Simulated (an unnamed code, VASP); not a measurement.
# C (C strained to the junction's net) in two plane-wave programs

Wanted: the spread between two codes on one cell, functional and k mesh. Of the first pair: The structure shown is the start of the unnamed-code relaxation below; VASP solves that cell, so the two are compared at the walk's first step.

Program: the unnamed code. Level of theory: plane waves, with VASP 6.6.1 beside it; PBE. Results are calculated unless marked as measured.

## Step 1: Starting point

It takes space group R-3m (No. 166, trigonal). The conventional cell has a = 2.546 Å, b = 2.546 Å, c = 6.146 Å, α = 90.00°, β = 90.00°, γ = 120.00°. Nearest to C lie 4 C at 1.54 to 1.56 Å.

## Step 2: unnamed code: relaxation, PBE

The unnamed code runs on its default PAW (the set named soft_2) files.

The two programs are compared at the cell with which this relaxation starts, whose forces are those of its first step.

Contents of input.yaml:

```yaml
crystal:
  lattice:
    - [2.546, 0.0, 0.0]
    - [-1.273, 2.204900678, 0.0]
    - [0.0, 0.0, 6.1463357315]
  atoms:
    - { symbol: C, position: [0.0, 0.0, 0.0] }
    - { symbol: C, position: [0.0, 0.0, 0.25] }
    - { symbol: C, position: [0.3333333333, 0.6666666667, 0.3333333333] }
    - { symbol: C, position: [0.3333333333, 0.6666666667, 0.5833333333] }
    - { symbol: C, position: [0.6666666667, 0.3333333333, 0.6666666667] }
    - { symbol: C, position: [0.6666666667, 0.3333333333, 0.9166666667] }
kpoints:
  mp_grid: { grid: [18, 18, 5] }
scf:
  occupations: { method: fermi_dirac, width: 0.1 }
  max_iter: 150
hamiltonian:
  xc: pbe
relax:
  f_tol: 0.01
  max_steps: 40
  cell: { fix: [a, b, angles] }
```

The run is started by

```
$ dft run input.yaml --threads 4 --pin off --max-ram 16384MiB --backend cpu --events-out ev --progress --plain --runs-dir out
```

Numbers of over 12 decimals in the logs are rounded to 6 here.

The program printed:

```text
Engine: dft, aarch64-unknown-linux-gnu
Pseudopotentials: kind: paw
Pseudopotential: C, paw, valence charge 4, recommended cutoff 420 eV (normal), C.paw
Functional definition: PBE
  parameter kappa = 0.804
  parameter beta = 0.066725
  exchange = pbe_x(kappa = kappa, mu = beta*pi^2/3)
  correlation = pbe_c(beta = beta)
Crystal: 6 atoms, lattice volume = 34.504 Å³
Basis set: ecut = 420 eV, 699 PW (Γ), exchange–correlation on 36×36×90 points (8 copies of the dense FFT grid, shifted against one another)
Bands: 18, of which v1, the nominal top of the filled ones, is band 12 counted from 1 (11 counted from 0)
Symmetry: 36 space group operations
Space group: R-3m (ITA 166), of the structure as read, at distance tolerance 3.3e-5 Å
k-points: 165 of 1620
Non-local potential: C, projectors of the file, l = 0: 2, l = 1: 2, l = 2: 1
PAW form: soft (Blöchl's): semilocal exchange-correlation on the pseudo side does not see the compensation charge
PAW one-centre angular grid: C, 110 points (default); XC on 64 Gauss nodes
Initial density: superposition of atomic densities (neutral atoms: chi_scale 0, normalization atom), corrected by the library's trained network
Initial wavefunctions: pseudopotential atomic-orbital guess
Functional: x = pbe(κ = 0.804, μ = 0.219515), c = pbe(β = 0.066725)
SCF iter   1: F=—  HF=-1504.826320 eV  |F-HF|=—  |Δ(HF+E_count)|=         —  Δρ=1.98e-3  dr2=5.31e-4  ethr=1.77e-3  ⟨swp⟩=5.3  Hψ=14687  notcnv=0
preconditioner: auto → none  [insulator: Δε(μ)=4.134 eV  Ē_g=16.947 eV  σ=0.100 eV  W_gap=1.00  n_scr=4 (ndim 8)  ℏωp=31.0 eV  f_vac=0.000  D(μ)=0.00/eV (n_scr^D=0)  ε∞_Penn≈4.3]
SCF iter   2: F=—  HF=-1504.826173 eV  |F-HF|=—  |Δ(HF+E_count)|=   1.47e-4  Δρ=9.08e-4  dr2=8.53e-5  ethr=2.21e-6  ⟨swp⟩=2.3  Hψ=5901  notcnv=0
SCF iter   3: F=—  HF=-1504.826299 eV  |F-HF|=—  |Δ(HF+E_count)|=   1.25e-4  Δρ=1.07e-4  dr2=6.75e-7  ethr=3.56e-7  ⟨swp⟩=2.2  Hψ=4485  notcnv=0
iter 4 did not close the SCF: its close was put off for the readings that it lacked (scf_convergence_deferred on its scf_iter line)
SCF iter   4: F=-1504.826301 eV  HF=-1504.826301 eV  |F-HF|=8.43e-9  |Δ(HF+E_count)|=   2.90e-6  Δρ=7.27e-6  dr2=6.11e-9  ethr=2.81e-9  ⟨swp⟩=2.0  Hψ=4690  notcnv=0
iter 5 did not close the SCF: its close was put off for the readings that it lacked (scf_convergence_deferred on its scf_iter line)
SCF iter   5: F=-1504.826301 eV  HF=-1504.826301 eV  |F-HF|=6.16e-10  |Δ(HF+E_count)|=   9.03e-9  Δρ=1.87e-6  dr2=3.04e-10  ethr=2.55e-11  ⟨swp⟩=2.0  Hψ=4625  notcnv=0
SCF iter   6: F=-1504.826301 eV  HF=-1504.826301 eV  |F-HF|=2.27e-11  |Δ(HF+E_count)|=  6.47e-10  Δρ=3.72e-7  dr2=1.33e-11  ethr=1.27e-12  ⟨swp⟩=1.0  Hψ=7879  notcnv=0
SCF 1 converged in 6 iterations: F = -1504.826301 eV  dr2 = 1.33e-11
  greatest PAW one-centre occupation: 0.642 electrons in one spin orbital (limit 2), on the C atom at site 5 (counted from 0), in its partial waves of l = 0
relax step   1: F+E_penalty+E_count = -1504.82630143 eV  Δ(F+E_penalty+E_count) = +0.000e0 eV  max|allowed force component| = 4.903e-2 eV/Å  Δτ_max = 0.0000 Å  P = -4.015 GPa  Ω = 34.504 Å³  fix = [a, b, alpha, beta, gamma]  reactions: a -9.373, b -9.373 GPa  (6 SCF iters, dr2 threshold 1.00e-7 eV, accepted)
[...]
relax step   5: F+E_penalty+E_count = -1504.83037746 eV  Δ(F+E_penalty+E_count) = -1.285e-3 eV  max|allowed force component| = 4.653e-3 eV/Å  Δτ_max = 0.0000 Å  P = -6.384 GPa  Ω = 34.695 Å³  fix = [a, b, alpha, beta, gamma]  reactions: a -9.622, b -9.622 GPa  stress off target by 9.23e-2 GPa on what of the cell is left free  SCF on the basis re-selected at this cell (its energy is not comparable with the rows above)  (8 SCF iters)
[...]
relax step   6: F+E_penalty+E_count = -1504.83036092 eV  Δ(F+E_penalty+E_count) = +1.654e-5 eV  max|allowed force component| = 3.055e-5 eV/Å  Δτ_max = 0.0001 Å  P = -6.418 GPa  Ω = 34.698 Å³  energy of the carried Pulay correction = -1.834e-5 eV  fix = [a, b, alpha, beta, gamma]  reactions: a -9.628, b -9.628 GPa  (7 SCF iters, dr2 threshold 2.13e-8 eV, accepted)
[...]
relax step   7: F+E_penalty+E_count = -1504.83036268 eV  Δ(F+E_penalty+E_count) = -1.754e-6 eV  max|allowed force component| = 3.237e-5 eV/Å  Δτ_max = 0.0000 Å  P = -6.417 GPa  Ω = 34.698 Å³  fix = [a, b, alpha, beta, gamma]  reactions: a -9.628, b -9.628 GPa  stress off target by 3.20e-3 GPa on what of the cell is left free  SCF on the basis re-selected at this cell (its energy is not comparable with the rows above)  (6 SCF iters)
basis re-selected at this cell: Δ(F+E_penalty+E_count) = -1.754e-6 eV, ΔP = +0.000 GPa vs the last step (what re-selecting the basis moved, of the pressure what is left beyond the Pulay correction that the steps carried, after the strain that the cell walked since its last selection, with what the two solves' SCF thresholds leave and, on support functions, any second-order correction that the steps lacked; it is no m [...]
SCF converged after 6 iterations
Free energy (F): -1504.830363 eV
Harris-Foulkes:  -1504.830363 eV  (|F-HF|=0.00e0)
Internal energy: -1504.830363 eV  (E = F + TS)
E sigma→0 (E₀):  -1504.830363 eV
Fermi energy:    15.002950 eV
--- Per-component energies (eV) ---
  E_band       = 98.622392
  E_kinetic    = 549.631104
  E_local      = -371.490217  (includes V_loc(G=0)·N_el)
  E_nonlocal   = 159.265148
  E_hartree    = 81.136598
  E_xc         = -291.256518
  E_vxc        = -361.507239  (∫ρ·V_xc dr)
  E_paw        = -594.983604  (= ΣΔE_a)
  E_vpaw       = -39.549656  (= ΣTr[D̂ρ^β])
  E_aug_tail   = 0.000056  (compensation charges beyond the density's cutoff)
  E_ewald      = -1037.132930
  E_smearing   = -0.000000  (= −TS)
  E_closure    = 0.000000  (closes the sum)
  Σ components = -1504.830363   (vs F -1504.830363, Δ=0.00e0)
--- Forces (eV/Å), atoms counted from 1 ---
  atom   1  C      0.00000000     0.00000000     0.00003237
  atom   2  C     -0.00000000    -0.00000000    -0.00003237
  atom   3  C      0.00000000     0.00000000     0.00003237
  atom   4  C      0.00000000    -0.00000000    -0.00003237
  atom   5  C      0.00000000     0.00000000     0.00003237
  atom   6  C     -0.00000000    -0.00000000    -0.00003237
  max |Σ_I F_I| component: 2.47e-17 eV/Å
--- Stress (GPa, compression-positive) ---
       -9.627680      -0.000000      -0.000000
        0.000000      -9.627680      -0.000000
       -0.000000      -0.000000       0.003197
  P = ⅓ Tr σ = -6.4174 GPa (-64.174 kbar)
--- Relaxed structure (5 steps of the walk, 5 accepted, 2 SCFs on fresh bases) ---
  F+E_penalty+E_count = -1504.83036268 eV   max|allowed force component| = 3.237e-5 eV/Å   (the final SCF, on the basis selected at the relaxed cell)
  cell:  # Å, volume = 34.6983 Å³
    - [2.546000, 0, 0]
    - [-1.273000, 2.204901, 0]
    - [0, 0, 6.181024]
  atoms:
    - { symbol: C, position: [0, 0, -5.3273855138461943e-5] }
    - { symbol: C, position: [0, 0, 0.250053] }
    - { symbol: C, position: [0.333333, 0.666667, 0.333280] }
    - { symbol: C, position: [0.333333, 0.666667, 0.583387] }
    - { symbol: C, position: [0.666667, 0.333333, 0.666613] }
    - { symbol: C, position: [0.666667, 0.333333, 0.916720] }
```

The job ended after 7.6 s (4 threads of Arm Neoverse V2, shared host; peak memory 0.37 GiB).

The column dr2 measures how far the density is from self-consistency, as an energy; F and HF (Harris–Foulkes) agree once it is small.

## Step 3: VASP: single point, PBE, start cell, pair 1

The same cell, functional, mesh and smearing now go to VASP, with its own data sets.

Lines of VASP's logs that name or quote its potential files are left out.

Contents of INCAR:

```
SYSTEM = C
PREC = Accurate
ENCUT = 520
EDIFF = 1E-06
NELM = 120
ISMEAR = -1
SIGMA = 0.1
LREAL = .FALSE.
ALGO = Normal
GGA = PE
NBANDS = 18
LORBIT = 11
LWAVE = .FALSE.
LCHARG = .FALSE.
ISIF = 2
LASPH = .TRUE.
GGA_COMPAT = .FALSE.
EFERMI = MIDGAP
KPAR = 2
```

Contents of POSCAR:

```
C
1.0
    2.5460000000      0.0000000000      0.0000000000
   -1.2730000000      2.2049010000      0.0000000000
    0.0000000000      0.0000000000      6.1463360000
C
6
Direct
    0.0000000000      0.0000000000      0.0000000000
    0.0000000000      0.0000000000      0.2500000000
    0.3333333333      0.6666666667      0.3333333876
    0.3333333333      0.6666666667      0.5833333876
    0.6666666667      0.3333333333      0.6666666124
    0.6666666667      0.3333333333      0.9166666124
```

Contents of KPOINTS:

```
Automatic mesh
0
Gamma
18 18 5
0 0 0
```

Potentials, in the order of the species: C (PBE family, release 64).

The run is started by

```
$ mpirun -np 2 vasp_std
```

The program printed:

```text
[banner, memory and clock lines left out]
running    2 mpi-ranks, on    1 nodes
 distrk:  each k-point on    1 cores,    2 groups
 distr:  one band on    1 cores,    1 groups

 POSCAR found type information on POSCAR C
 POSCAR found :  1 types and       6 ions
 LDA part: xc-table for (Slater+PW92), standard interpolation
 POSCAR, INCAR and KPOINTS ok, starting setup
 FFT: planning ... GRIDC
 FFT: planning ... GRID_SOFT
 FFT: planning ... GRID
 WAVECAR not read
 entering main loop
       N       E                     dE             d eps       ncg     rms          rms(c)
DAV:   1     0.532547080737E+02    0.53255E+02   -0.13484E+04  5940   0.131E+03
DAV:   2    -0.531103194934E+02   -0.10637E+03   -0.10290E+03  7590   0.230E+02
DAV:   3    -0.563542876956E+02   -0.32440E+01   -0.32328E+01  8236   0.401E+01
DAV:   4    -0.563776061493E+02   -0.23318E-01   -0.23286E-01  8404   0.340E+00
DAV:   5    -0.563778809447E+02   -0.27480E-03   -0.27467E-03  8226   0.337E-01    0.946E+00
DAV:   6    -0.549974385448E+02    0.13804E+01   -0.94795E-01  6750   0.632E+00    0.566E+00
DAV:   7    -0.545345243859E+02    0.46291E+00   -0.11347E+00  7110   0.711E+00    0.122E+00
DAV:   8    -0.545378425559E+02   -0.33182E-02   -0.22098E-02  8022   0.102E+00    0.670E-02
DAV:   9    -0.545379515029E+02   -0.10895E-03   -0.29479E-04  8196   0.130E-01    0.285E-02
DAV:  10    -0.545380084622E+02   -0.56959E-04   -0.54649E-05  7628   0.653E-02    0.639E-03
DAV:  11    -0.545380080733E+02    0.38899E-06   -0.38153E-07  7238   0.505E-03
   1 F= -.54538008E+02 E0= -.54538008E+02  d E =-.912655E-10
```

[end of part 1 of 2]

[Lines on the potential files, build, host, timing and source positions are cut from VASP's logs without a mark.]

[Logs are printed without paths, hosts, clocks, repeated set-up lines and the standing remarks that a program may print on its own settings, such as how far it seeks lower states.]

[Hosts, paths, dates, database ids (printed as entryN), source tags and the programs' standing remarks are cut or masked in the printed files.]

[VASP runs that did not converge can be left out without a line of their own.]
